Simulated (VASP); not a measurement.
Data:

```xyz
63
Lattice="7.2489 0.0000 0.0000 0.0000 7.2489 0.0000 0.0000 0.0000 7.2489" Properties=species:S:1:pos:R:3 pbc="T T T"
B      3.6318     7.2366     7.2323
B      5.4398     1.8146     7.2323
B      5.4396     7.2367     1.8099
B      0.0129     7.2406     7.2367
B      1.8130     1.8163     7.2440
B      3.6347     3.6190     0.0028
B      5.4373     5.4409     7.2436
B      1.8127     7.2478     1.8119
B      3.6552     1.7722     1.7692
B      5.4824     3.6010     1.7656
B      3.6344     0.0070     3.6147
B      5.4807     1.7702     3.5959
B      5.4376     7.2474     5.4373
B      0.0174     3.6219     7.2319
B      1.8061     5.4479     0.0016
B      0.0171     1.8147     1.8099
B      1.8103     3.6055     1.8290
B      3.6477     5.4444     1.8291
B      0.0171     7.2362     3.6175
B      1.8098     1.8333     3.6014
B      5.4201     5.4439     3.6011
B      1.8061     0.0059     5.4435
B      3.6479     1.8333     5.4400
B      5.4202     3.6055     5.4391
B      0.0055     5.4408     1.8120
B      7.2462     3.6185     3.6144
B      1.7896     5.4642     3.6411
B      0.0054     1.8162     5.4365
B      1.7896     3.6454     5.4597
B      3.6081     5.4642     5.4598
B      7.2477     5.4478     5.4433
N      4.5475     0.8996     0.8952
N      6.3547     2.7070     0.8946
N      6.3544     0.8994     2.7023
N      0.9171     0.9053     0.9010
N      2.7470     2.7218     0.9338
N      4.5319     4.5082     0.9330
N      6.3485     6.3365     0.9008
N      2.7463     0.9377     2.7178
N      6.3154     4.5070     2.7172
N      4.5316     0.9372     4.5041
N      6.3152     2.7213     4.5024
N      6.3487     0.9052     6.3325
N      0.9155     4.5284     0.9160
N      2.7253     6.3385     0.9159
N      0.9071     2.7212     2.7169
N      2.7298     4.5239     2.7737
N      4.5324     6.3469     2.7169
N      0.9153     0.9201     4.5241
N      2.7298     2.7781     4.5196
N      4.4753     4.5239     4.5194
N      6.3334     6.3382     4.5239
N      2.7253     0.9203     6.3341
N      4.5325     2.7213     6.3423
N      6.3335     4.5283     6.3336
N      0.9142     6.3389     2.7178
N      0.8939     4.5383     4.5340
N      2.7152     6.3596     4.5341
N      0.9144     2.7221     6.3347
N      2.7152     4.5384     6.3552
N      4.5317     6.3389     6.3351
N      0.9084     6.3453     6.3409
C      3.5420     3.7112     3.7071
```
Cell charge -1.

Method: PBE GGA, VASP's PBE PAW potentials (set 64) (plane waves; VASP). Numerical set-up: PREC = Normal, LREAL = Auto, ISYM = 0, NELECT = 253.0, 400 eV cut-off, 1×1×1 Γ-centred mesh, Gaussian smearing of 0.050 eV, potentials B N C. Starting moments (MAGMOM): 63*0.0476. The cell's moment is fixed (NUPDOWN = 3).

The cell is charged, with a uniform compensating background.  The supercell is sampled at Γ alone, which is coarse: total energies, pressure and levels can be off, energies of defects by several tenths of an eV.

Task: What does the run give for the cell moment, energy per atom (σ→0)?

Result: 
```
Item                           Result
---------------------  --------------
cell moment                   3.00 μB
energy per atom (σ→0)  -8365 meV/atom
```

Task: Give the moment on each site (PAW-sphere projection).

Result: 
```json
[
 {"site": "B1", "moment (μB)": "0.02"},
 {"site": "B2", "moment (μB)": "0.01"},
 {"site": "B3", "moment (μB)": "0.01"},
 {"site": "B4", "moment (μB)": "0.01"},
 {"site": "B5", "moment (μB)": "0.01"},
 {"site": "B6", "moment (μB)": "0.02"},
 {"site": "B7", "moment (μB)": "0.01"},
 {"site": "B8", "moment (μB)": "0.01"},
 {"site": "B9", "moment (μB)": "0.07"},
 {"site": "B10", "moment (μB)": "0.07"},
 {"site": "B11", "moment (μB)": "0.02"},
 {"site": "B12", "moment (μB)": "0.07"},
 {"site": "B13", "moment (μB)": "0.01"},
 {"site": "B14", "moment (μB)": "0.02"},
 {"site": "B15", "moment (μB)": "0.01"},
 {"site": "B16", "moment (μB)": "0.01"},
 {"site": "B17", "moment (μB)": "0.02"},
 {"site": "B18", "moment (μB)": "0.02"},
 {"site": "B19", "moment (μB)": "0.02"},
 {"site": "B20", "moment (μB)": "0.02"},
 {"site": "B21", "moment (μB)": "0.02"},
 {"site": "B22", "moment (μB)": "0.01"},
 {"site": "B23", "moment (μB)": "0.02"},
 {"site": "B24", "moment (μB)": "0.02"},
 {"site": "B25", "moment (μB)": "0.01"},
 {"site": "B26", "moment (μB)": "0.02"},
 {"site": "B27", "moment (μB)": "0.03"},
 {"site": "B28", "moment (μB)": "0.01"},
 {"site": "B29", "moment (μB)": "0.03"},
 {"site": "B30", "moment (μB)": "0.03"},
 {"site": "B31", "moment (μB)": "0.01"},
 {"site": "N32", "moment (μB)": "0.02"},
 {"site": "N33", "moment (μB)": "0.02"},
 {"site": "N34", "moment (μB)": "0.02"},
 {"site": "N35", "moment (μB)": "0.01"},
 {"site": "N36", "moment (μB)": "0.01"},
 {"site": "N37", "moment (μB)": "0.01"},
 {"site": "N38", "moment (μB)": "0.01"},
 {"site": "N39", "moment (μB)": "0.01"},
 {"site": "N40", "moment (μB)": "0.01"},
 {"site": "N41", "moment (μB)": "0.01"},
 {"site": "N42", "moment (μB)": "0.01"},
 {"site": "N43", "moment (μB)": "0.01"},
 {"site": "N44", "moment (μB)": "0.01"},
 {"site": "N45", "moment (μB)": "0.01"},
 {"site": "N46", "moment (μB)": "-0.01"},
 {"site": "N47", "moment (μB)": "0.02"},
 {"site": "N48", "moment (μB)": "-0.01"},
 {"site": "N49", "moment (μB)": "0.01"},
 {"site": "N50", "moment (μB)": "0.02"},
 {"site": "N51", "moment (μB)": "0.02"},
 {"site": "N52", "moment (μB)": "0.01"},
 {"site": "N53", "moment (μB)": "0.01"},
 {"site": "N54", "moment (μB)": "-0.01"},
 {"site": "N55", "moment (μB)": "0.01"},
 {"site": "N56", "moment (μB)": "0.00"},
 {"site": "N57", "moment (μB)": "0.01"},
 {"site": "N58", "moment (μB)": "0.01"},
 {"site": "N59", "moment (μB)": "0.00"},
 {"site": "N60", "moment (μB)": "0.01"},
 {"site": "N61", "moment (μB)": "0.00"},
 {"site": "N62", "moment (μB)": "-0.01"},
 {"site": "C63", "moment (μB)": "0.38"}
]
```

Total energies compare only between runs with the same potentials, cut-off and functional.

The cell is a supercell with a defect, built from BN (zinc blende): C_B-vac_N, charge -1.
